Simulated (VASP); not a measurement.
Consider the following.

```
CELL_PARAMETERS angstrom
      4.48695     2.49044     2.49044
      2.49044     4.48695     2.49044
      2.49044     2.49044     4.48695
ATOMIC_POSITIONS crystal
  Fe 0.00000 0.00000 0.00000
  Fe 0.50000 0.50000 0.50000
  O  0.25000 0.25000 0.25000
  O  0.75000 0.75000 0.75000
```
Starting moments (μB, in the order of the record's atoms Fe Fe O O): 3.3 -3.3 0.0 0.0.

Level of theory: optB86b-vdW, VASP's PBE PAW potentials (set 64) (plane waves; VASP). Numerical set-up: 520 eV cut-off, 11×11×11 Γ-centred mesh, first-order Methfessel-Paxton smearing of 0.10 eV, potentials Fe O.

What does the run give for the cell moment, energy per atom (σ→0), band gap (on the k-mesh) with the smallest direct gap where there is one?

```json
{
 "band gap (on the k-mesh)": "none (metal, semimetal or under 0.01 eV)",
 "cell_moment": "0.00 μB",
 "energy per atom (σ→0)": "-5.592 eV/atom"
}
```

Give the moment on each site (PAW-sphere projection).

```
site  moment (μB)
----  -----------
Fe1          3.34
Fe2         -3.34
O3           0.00
O4           0.00
```

The absolute energy has meaning only against runs of the same code, potentials and settings.

The compound is FeO in the rock salt, AFM-II order structure. It was relaxed first, which changed the volume by -7 %. The start is the result of an earlier pass.
